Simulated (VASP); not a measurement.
All values below come from PBE GGA, VASP's PBE PAW potentials (set 64) (plane waves; VASP).

VASP ran on this input.

**INCAR**
```
ALGO  =  Normal
DIPOL  =  0.5 0.5 0.5
EDIFF  =  1E-5
EDIFFG  =  -0.03
ENCUT  =  400
GGA  =  PE
IBRION  =  2
IDIPOL  =  3
ISIF  =  2
ISMEAR  =  1
LASPH  =  .TRUE.
LCHARG  =  .FALSE.
LDIPOL  =  .TRUE.
LREAL  =  .FALSE.
LWAVE  =  .TRUE.
NELM  =  100
NELMIN  =  4
NSW  =  50
PREC  =  Normal
SIGMA  =  0.1
SYSTEM  =  Na(111) slab
```

File POSCAR:
```
Na(111) slab
1
    5.9240410642    -0.0000000000    -0.0000000000
   -2.9620205321     5.1303697141    -0.0000000000
    0.0000000000    -0.0000000000    29.2606289936
Na
12
Direct
  0.3333330000   0.6666670000   0.2727040000
  0.0000000000   0.0000000000   0.3140310000
  0.6666670000   0.3333330000   0.3553570000
  0.3333330000   0.6666670000   0.3966840000
  0.0000000000   0.0000000000   0.4380100000
  0.6666670000   0.3333330000   0.4793370000
  0.3333330000   0.6666670000   0.5206630000
  0.0000000000   0.0000000000   0.5619900000
  0.6666670000   0.3333330000   0.6033160000
  0.3333330000   0.6666670000   0.6446430000
  0.0000000000   0.0000000000   0.6859690000
  0.6666670000   0.3333330000   0.7272960000
```

KPOINTS:
```
K-points
0
G
 6 6 1
```

POTCAR, in this order: Na_pv (PBE.64 set). Program: vasp_std.

The run wrote:

### OSZICAR
```
       N       E                     dE             d eps       ncg     rms          rms(c)
DAV:   1     0.525910336146E+03    0.52591E+03   -0.39360E+04   980   0.114E+03
DAV:   2     0.101770904503E+02   -0.51573E+03   -0.51092E+03   786   0.379E+02
DAV:   3    -0.147447130389E+02   -0.24922E+02   -0.24769E+02   788   0.104E+02
DAV:   4    -0.153144160322E+02   -0.56970E+00   -0.56917E+00   766   0.153E+01
DAV:   5    -0.153431227559E+02   -0.28707E-01   -0.28706E-01   896   0.297E+00    0.138E+00
DAV:   6    -0.148541679820E+02    0.48895E+00   -0.29267E+00   870   0.706E+00    0.787E-01
DAV:   7    -0.147575875870E+02    0.96580E-01   -0.50886E-01   738   0.162E+00    0.511E-01
DAV:   8    -0.147083948776E+02    0.49193E-01   -0.20747E-01   724   0.104E+00    0.150E-01
DAV:   9    -0.147115800843E+02   -0.31852E-02   -0.30622E-02   728   0.712E-01    0.118E-01
DAV:  10    -0.147112513566E+02    0.32873E-03   -0.49120E-03   792   0.315E-01    0.459E-02
DAV:  11    -0.147111816783E+02    0.69678E-04   -0.10690E-03   802   0.160E-01    0.351E-02
DAV:  12    -0.147115321635E+02   -0.35049E-03   -0.96985E-04   672   0.136E-01    0.146E-02
DAV:  13    -0.147116301085E+02   -0.97945E-04   -0.11714E-04   574   0.766E-02    0.111E-02
DAV:  14    -0.147118149162E+02   -0.18481E-03   -0.10920E-04   488   0.602E-02    0.564E-03
DAV:  15    -0.147118448678E+02   -0.29952E-04   -0.16689E-05   490   0.372E-02    0.389E-03
DAV:  16    -0.147119174343E+02   -0.72566E-04   -0.28238E-05   492   0.223E-02    0.216E-03
DAV:  17    -0.147119480387E+02   -0.30604E-04   -0.86381E-06   486   0.199E-02    0.141E-03
DAV:  18    -0.147119882078E+02   -0.40169E-04   -0.50512E-06   460   0.995E-03    0.962E-04
DAV:  19    -0.147120022906E+02   -0.14083E-04   -0.97597E-07   446   0.738E-03    0.852E-04
DAV:  20    -0.147120238269E+02   -0.21536E-04   -0.18624E-06   420   0.522E-03    0.252E-04
DAV:  21    -0.147120269557E+02   -0.31288E-05   -0.24215E-07   410   0.239E-03
   1 F= -.14712027E+02 E0= -.14715007E+02  d E =-.147120E+02
       N       E                     dE             d eps       ncg     rms          rms(c)
DAV:   1    -0.147126389054E+02   -0.61508E-03   -0.16288E-01   740   0.154E+00    0.156E-02
DAV:   2    -0.147128866540E+02   -0.24775E-03   -0.25007E-03   728   0.227E-01    0.348E-03
DAV:   3    -0.147128951601E+02   -0.85061E-05   -0.82327E-05   552   0.434E-02    0.445E-03
DAV:   4    -0.147128952817E+02   -0.12157E-06   -0.39115E-06   358   0.137E-02
   2 F= -.14712895E+02 E0= -.14715814E+02  d E =-.868326E-03
       N       E                     dE             d eps       ncg     rms          rms(c)
DAV:   1    -0.147130656307E+02   -0.17047E-03   -0.14679E+00   748   0.463E+00    0.462E-02
DAV:   2    -0.147153251414E+02   -0.22595E-02   -0.22881E-02   728   0.681E-01    0.114E-02
DAV:   3    -0.147154027037E+02   -0.77562E-04   -0.77417E-04   760   0.133E-01    0.149E-02
DAV:   4    -0.147154027100E+02   -0.62664E-08   -0.30772E-05   544   0.312E-02
   3 F= -.14715403E+02 E0= -.14718139E+02  d E =-.337575E-02
       N       E                     dE             d eps       ncg     rms          rms(c)
DAV:   1    -0.147097504485E+02    0.56523E-02   -0.58819E+00   748   0.930E+00    0.986E-02
DAV:   2    -0.147192636440E+02   -0.95132E-02   -0.97055E-02   744   0.138E+00    0.281E-02
DAV:   3    -0.147195357905E+02   -0.27215E-03   -0.28214E-03   778   0.261E-01    0.308E-02
DAV:   4    -0.147195340735E+02    0.17170E-05   -0.12994E-04   684   0.628E-02    0.265E-02
DAV:   5    -0.147195302558E+02    0.38178E-05   -0.32902E-05   586   0.472E-02
   4 F= -.14719530E+02 E0= -.14721900E+02  d E =-.750330E-02
       N       E                     dE             d eps       ncg     rms          rms(c)
DAV:   1    -0.146786868814E+02    0.40847E-01   -0.23720E+01   744   0.190E+01    0.224E-01
DAV:   2    -0.147226349342E+02   -0.43948E-01   -0.45021E-01   728   0.288E+00    0.568E-02
DAV:   3    -0.147240568196E+02   -0.14219E-02   -0.14494E-02   752   0.588E-01    0.672E-02
DAV:   4    -0.147240426517E+02    0.14168E-04   -0.72569E-04   782   0.146E-01    0.577E-02
DAV:   5    -0.147240069230E+02    0.35729E-04   -0.14702E-04   730   0.104E-01    0.218E-02
DAV:   6    -0.147240131415E+02   -0.62186E-05   -0.48100E-05   686   0.463E-02
   5 F= -.14724013E+02 E0= -.14725663E+02  d E =-.119862E-01
```

File OUTCAR:
```
------------------------ aborting loop because EDIFF is reached ----------------------------------------
  FORCE on cell =-STRESS in cart. coord.  units (eV):
  Direction    XX          YY          ZZ          XY          YZ          ZX
  --------------------------------------------------------------------------------------
  Total       -1.0718326     -1.0718324     -0.8903869     -0.0000000     -0.0000000      0.0000000
  in kB       -1.9310217     -1.9310214     -1.6041279     -0.0000000     -0.0000000      0.0000000
  external PRESSURE =      -1.8220570 kB  Pullay stress =       0.0000000 kB
  volume of cell :      889.30
      direct lattice vectors                 reciprocal lattice vectors
     5.924041064  0.000000000  0.000000000     0.168803691  0.097458863  0.000000000
    -2.962020532  5.130369714  0.000000000     0.000000000  0.194917726  0.000000000
     0.000000000  0.000000000 29.260628994     0.000000000  0.000000000  0.034175615
 POSITION                                       TOTAL-FORCE (eV/Angst)
 -----------------------------------------------------------------------------------
     -0.00000      3.42025      8.01762        -0.000000      0.000000      0.018675
      0.00000      0.00000      9.21557         0.000000     -0.000000      0.024642
      2.96202      1.71012     10.31083         0.000000      0.000000     -0.023081
     -0.00000      3.42025     11.58798         0.000000     -0.000000      0.007907
      0.00000      0.00000     12.80926         0.000000      0.000000      0.011743
      2.96202      1.71012     14.02378        -0.000000     -0.000000     -0.014984
     -0.00000      3.42025     15.23685         0.000000      0.000000      0.014984
      0.00000      0.00000     16.45137         0.000000     -0.000000     -0.011743
      2.96202      1.71012     17.67265        -0.000000      0.000000     -0.007907
     -0.00000      3.42025     18.94980        -0.000000     -0.000000      0.023081
      0.00000      0.00000     20.04506         0.000000      0.000000     -0.024642
      2.96202      1.71012     21.24301        -0.000000      0.000000     -0.018675
 -----------------------------------------------------------------------------------
    total drift:                                0.000000      0.000000      0.000000
  FREE ENERGIE OF THE ION-ELECTRON SYSTEM (eV)
  ---------------------------------------------------
  free  energy   TOTEN  =       -14.7240131415 eV

  energy  without entropy=      -14.7289613008  energy(sigma->0) =      -14.72566253

 reached required accuracy - stopping structural energy minimisation
```
(Selected blocks of OUTCAR.)

### CONTCAR
```
Na(111) slab
   1.00000000000000
     5.9240410641999999    0.0000000000000000    0.0000000000000000
    -2.9620205320999999    5.1303697141000004    0.0000000000000000
     0.0000000000000000    0.0000000000000000   29.2606289936000010
  Na
    12
Direct
     0.3333330000000032    0.6666669999999968    0.2740070430322398
     0.0000000000000000    0.0000000000000000    0.3149476585781512
     0.6666669999999968    0.3333330000000032    0.3523788798318225
     0.3333330000000032    0.6666669999999968    0.3960262696579399
     0.0000000000000000    0.0000000000000000    0.4377642740784756
     0.6666669999999968    0.3333330000000032    0.4792713007427999
     0.3333330000000032    0.6666669999999968    0.5207286992572000
     0.0000000000000000    0.0000000000000000    0.5622357259215243
     0.6666669999999968    0.3333330000000032    0.6039737303420601
     0.3333330000000032    0.6666669999999968    0.6476211201681774
     0.0000000000000000    0.0000000000000000    0.6850523414218487
     0.6666669999999968    0.3333330000000032    0.7259929569677602
```

OUTCAR:
```
 val. band max:       -1.1946400998   @ k =   0.1667  -0.0000   0.0000

 cond. band min:      -1.0881654860   @ k =   0.3333   0.1667   0.0000


 Fermi energy:        -1.1430634761

 k-point     1 :       0.0000    0.0000    0.0000
  band No.  band energies     occupation
      1     -26.4967      2.00000
      2     -26.4967      2.00000
      3     -26.4884      2.00000
      4     -26.4884      2.00000
      5     -26.4883      2.00000
      6     -26.4883      2.00000
      7     -26.2003      2.00000
      8     -26.2003      2.00000
      9     -26.1913      2.00000
     10     -26.1913      2.00000
     11     -26.1913      2.00000
     12     -26.1912      2.00000
     13     -26.1063      2.00000
     14     -26.1063      2.00000
     15     -26.1062      2.00000
     16     -26.1062      2.00000
     17     -26.1055      2.00000
     18     -26.1055      2.00000
     19     -26.0397      2.00000
     20     -26.0376      2.00000
     21     -26.0375      2.00000
     22     -26.0362      2.00000
     23     -26.0361      2.00000
     24     -26.0277      2.00000
     25     -26.0211      2.00000
     26     -26.0210      2.00000
     27     -26.0210      2.00000
     28     -26.0205      2.00000
     29     -26.0204      2.00000
     30     -26.0199      2.00000
     31     -26.0071      2.00000
     32     -26.0071      2.00000
     33     -25.9975      2.00000
     34     -25.9955      2.00000
     35     -25.9931      2.00000
     36     -25.9930      2.00000
     37      -4.2595      2.00000
     38      -3.8734      2.00000
     39      -3.1956      2.00000
     40      -2.3057      2.00000
     41      -1.3486      2.01332
     42      -0.3806     -0.00000
     43       0.5182     -0.00000
     44       1.0777      0.00000
     45       1.0777      0.00000
     46       1.1002      0.00000
     47       1.1002      0.00000
     48       1.2909      0.00000
     49       1.4161      0.00000
     50       1.4165      0.00000

...
```

The cell is a thin slab with vacuum, built from Na (bcc): (111) face.
